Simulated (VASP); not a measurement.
A convergence study with VASP on LaAlO3 (space group no. 221 when undisturbed): one setting is varied, all else stays as given below, so the limit is that of these other settings. One atom is moved off its site, so that forces are finite.

```
CELL_PARAMETERS angstrom
      3.82905     0.00000     0.00000
      0.00000     3.82905     0.00000
      0.00000     0.00000     3.82905
ATOMIC_POSITIONS crystal
  La 0.00000 0.00000 0.01306
  Al 0.50000 0.50000 0.50000
  O  0.50000 0.00000 0.50000
  O  0.00000 0.50000 0.50000
  O  0.50000 0.50000 0.00000
```

These are PBE GGA, VASP's PBE PAW potentials (set 64) (plane waves; VASP 6.6.1) values and carry that method's errors. The tightest run used: 400 eV cut-off, 12×12×12 Γ-centred mesh, Fermi-Dirac smearing of 0.020 eV, potentials La Al O.

Gaps are read on the run's mesh, which can miss a band edge.

Q: The settings run are 2×2×2 mesh; 3×3×3 mesh; 4×4×4 mesh; 5×5×5 mesh; 6×6×6 mesh; 8×8×8 mesh; 9×9×9 mesh; 10×10×10 mesh; 11×11×11 mesh; 12×12×12 mesh. From which on does the stress (every component) stay within 0.5 GPa of the tightest run?

A: From 3×3×3 mesh on: it is off by 0.14 there and by no more than 0.5 in any finer run, while 2×2×2 mesh is off by 1.37.
```tsv
setting	E (eV/atom)	pressure (GPa)	largest force (eV/Å)	gap on the mesh (eV)	irreducible k-points	difference judged (GPa)
2×2×2 mesh	-7.9675	-6.30	0.186	3.403	6	1.37
3×3×3 mesh	-8.0096	-7.53	0.183	3.623	6	0.14
4×4×4 mesh	-8.0103	-7.75	0.183	3.487	18	0.08
5×5×5 mesh	-8.0119	-7.63	0.184	3.629	18	0.04
6×6×6 mesh	-8.0116	-7.66	0.184	3.486	40	0.01
8×8×8 mesh	-8.0113	-7.69	0.184	3.483	75	0.02
9×9×9 mesh	-8.0118	-7.63	0.184	3.535	75	0.03
10×10×10 mesh	-8.0117	-7.65	0.184	3.482	126	0.02
11×11×11 mesh	-8.0114	-7.67	0.184	3.519	126	0.01
12×12×12 mesh	-8.0115	-7.67	0.184	3.481	196	0.00
```

Left out are rungs that failed or repeat a setting and relaxations that didn't move; long series are thinned to 24 rows.

The structure is a typed LaAlO3 crystal (space group no. 221). The cell was not relaxed at this level, it is distorted from the ideal structure.
